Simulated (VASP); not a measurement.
These are PBEsol GGA, VASP's PBE PAW potentials (set 64) (plane waves; VASP) values and carry that method's errors.

Input for VASP

KPOINTS:
```
kpoints
0
gamma
 12 12 1
0 0 0
```

### INCAR
```
SYSTEM = ZrS2 monolayer
PREC = Normal; ENCUT = 400; LREAL = .False.
LASPH = .True.
EDIFF = 1E-5; NELM = 100; NELMIN = 4
ALGO = Normal; LMAXMIX = 4
ISMEAR = 0; SIGMA = 0.05
GGA = PS
IBRION = 2; NSW = 50; ISIF = 4
EDIFFG = -0.03
LWAVE = .True.; LCHARG = .False.
```

### POSCAR
```
ZrS2 monolayer
1
    3.6306303613    -0.0000000000     0.0000000000
   -1.8153151806     3.1442181463     0.0000000000
    0.0000000000     0.0000000000    18.9839652159
S Zr
2 1
Direct
  0.6666670000   0.3333330000   0.4230570000
  0.3333330000   0.6666670000   0.5769430000
  0.0000000000   0.0000000000   0.5000000000
```

POTCAR, in this order: S Zr_sv (PBE.64 set). Program: vasp_std.

The resulting files:

### OSZICAR
```
       N       E                     dE             d eps       ncg     rms          rms(c)
DAV:   1     0.166895289217E+03    0.16690E+03   -0.98490E+03   736   0.963E+02
DAV:   2    -0.685114597398E+01   -0.17375E+03   -0.17144E+03   832   0.248E+02
DAV:   3    -0.241116444638E+02   -0.17260E+02   -0.17236E+02  1144   0.739E+01
DAV:   4    -0.244875984259E+02   -0.37595E+00   -0.37579E+00   848   0.110E+01
DAV:   5    -0.245157787071E+02   -0.28180E-01   -0.28180E-01  1000   0.199E+00    0.175E+01
DAV:   6    -0.226094451629E+02    0.19063E+01   -0.77369E+00   728   0.158E+01    0.839E+00
DAV:   7    -0.225188104050E+02    0.90635E-01   -0.76600E-01   952   0.519E+00    0.273E+00
DAV:   8    -0.225198516504E+02   -0.10412E-02   -0.66202E-02   880   0.173E+00    0.794E-01
DAV:   9    -0.225179342816E+02    0.19174E-02   -0.62301E-03   904   0.627E-01    0.385E-01
DAV:  10    -0.225170249073E+02    0.90937E-03   -0.24100E-03   880   0.346E-01    0.144E-01
DAV:  11    -0.225170248396E+02    0.67750E-07   -0.12592E-04   856   0.841E-02    0.611E-02
DAV:  12    -0.225168919812E+02    0.13286E-03   -0.53641E-04   848   0.938E-02    0.293E-02
DAV:  13    -0.225170748884E+02   -0.18291E-03   -0.25805E-05   616   0.309E-02    0.131E-02
DAV:  14    -0.225173099800E+02   -0.23509E-03   -0.10744E-04   784   0.437E-02    0.208E-02
DAV:  15    -0.225173515940E+02   -0.41614E-04   -0.71043E-06   648   0.157E-02    0.821E-03
DAV:  16    -0.225174007632E+02   -0.49169E-04   -0.14481E-05   680   0.140E-02    0.129E-02
DAV:  17    -0.225174170163E+02   -0.16253E-04   -0.68023E-07   600   0.401E-03    0.584E-03
DAV:  18    -0.225174563003E+02   -0.39284E-04   -0.30836E-06   568   0.632E-03    0.600E-03
DAV:  19    -0.225174703527E+02   -0.14052E-04   -0.67992E-07   568   0.310E-03    0.255E-03
DAV:  20    -0.225174767767E+02   -0.64240E-05   -0.27045E-07   512   0.212E-03
   1 F= -.22517477E+02 E0= -.22517477E+02  d E =-.225175E+02
       N       E                     dE             d eps       ncg     rms          rms(c)
DAV:   1    -0.225190883465E+02   -0.16180E-02   -0.84944E-02   608   0.221E+00    0.191E-01
DAV:   2    -0.225186262340E+02    0.46211E-03   -0.54572E-03   752   0.441E-01    0.919E-02
DAV:   3    -0.225184890768E+02    0.13716E-03   -0.32071E-04   864   0.129E-01    0.626E-02
DAV:   4    -0.225184513861E+02    0.37691E-04   -0.36555E-05   888   0.399E-02    0.341E-02
DAV:   5    -0.225184321311E+02    0.19255E-04   -0.30014E-05   672   0.380E-02    0.770E-03
DAV:   6    -0.225184455845E+02   -0.13453E-04   -0.36288E-06   424   0.126E-02    0.275E-03
DAV:   7    -0.225184651760E+02   -0.19591E-04   -0.28616E-06   536   0.838E-03    0.190E-03
DAV:   8    -0.225184873455E+02   -0.22170E-04   -0.30160E-06   592   0.677E-03    0.131E-03
DAV:   9    -0.225185015457E+02   -0.14200E-04   -0.21521E-06   568   0.507E-03    0.470E-04
DAV:  10    -0.225185049365E+02   -0.33909E-05   -0.39643E-07   488   0.267E-03
   2 F= -.22518505E+02 E0= -.22518505E+02  d E =-.102816E-02
       N       E                     dE             d eps       ncg     rms          rms(c)
DAV:   1    -0.225186875204E+02   -0.18597E-03   -0.13102E-02   608   0.870E-01    0.748E-02
DAV:   2    -0.225186150002E+02    0.72520E-04   -0.84679E-04   752   0.174E-01    0.365E-02
DAV:   3    -0.225185934418E+02    0.21558E-04   -0.49723E-05   816   0.511E-02    0.243E-02
DAV:   4    -0.225185865524E+02    0.68894E-05   -0.55209E-06   504   0.174E-02
   3 F= -.22518587E+02 E0= -.22518587E+02  d E =-.110978E-02
```

File OUTCAR:
```
------------------------ aborting loop because EDIFF is reached ----------------------------------------
  FORCE on cell =-STRESS in cart. coord.  units (eV):
  Direction    XX          YY          ZZ          XY          YZ          ZX
  --------------------------------------------------------------------------------------
  Total       -0.0854245     -0.0854245     -0.1041240     -0.0000000      0.0000000     -0.0000000
  in kB       -0.6315550     -0.6315550     -0.7698033     -0.0000000      0.0000000     -0.0000000
  external PRESSURE =      -0.6776378 kB  Pullay stress =       0.0000000 kB
  volume of cell :      216.71
      direct lattice vectors                 reciprocal lattice vectors
     3.635989002 -0.000000000 -0.000000000     0.275028335  0.158787682  0.000000000
    -1.817994501  3.148858865  0.000000000     0.000000000  0.317575364  0.000000000
     0.000000000  0.000000000 18.928050146     0.000000000  0.000000000  0.052831644
 POSITION                                       TOTAL-FORCE (eV/Angst)
 -----------------------------------------------------------------------------------
      1.81800      1.04962      8.01507        -0.000000      0.000000      0.005349
     -0.00000      2.09924     10.91298         0.000000     -0.000000     -0.005349
     -1.81799      3.14886      9.46403         0.000000      0.000000      0.000000
 -----------------------------------------------------------------------------------
    total drift:                               -0.000000      0.000000      0.000000
  FREE ENERGIE OF THE ION-ELECTRON SYSTEM (eV)
  ---------------------------------------------------
  free  energy   TOTEN  =       -22.5185865524 eV

  energy  without entropy=      -22.5185865524  energy(sigma->0) =      -22.51858655

 reached required accuracy - stopping structural energy minimisation
```
(Selected blocks of OUTCAR.)

CONTCAR:
```
ZrS2 monolayer
   1.00000000000000
     3.6359890023054176   -0.0000000000002236   -0.0000000000000000
    -1.8179945011028285    3.1488588654047192    0.0000000000000000
     0.0000000000000000    0.0000000000000000   18.9280501456863242
  S               Zr
     2     1
Direct
     0.6666669999999968    0.3333330000000032    0.4234491437981506
     0.3333330000000032    0.6666669999999968    0.5765508562018494
     0.0000000000000000    1.0000000000000000    0.5000000000000000
```

The cell is a sheet with vacuum, built from ZrS2 (1T layered).
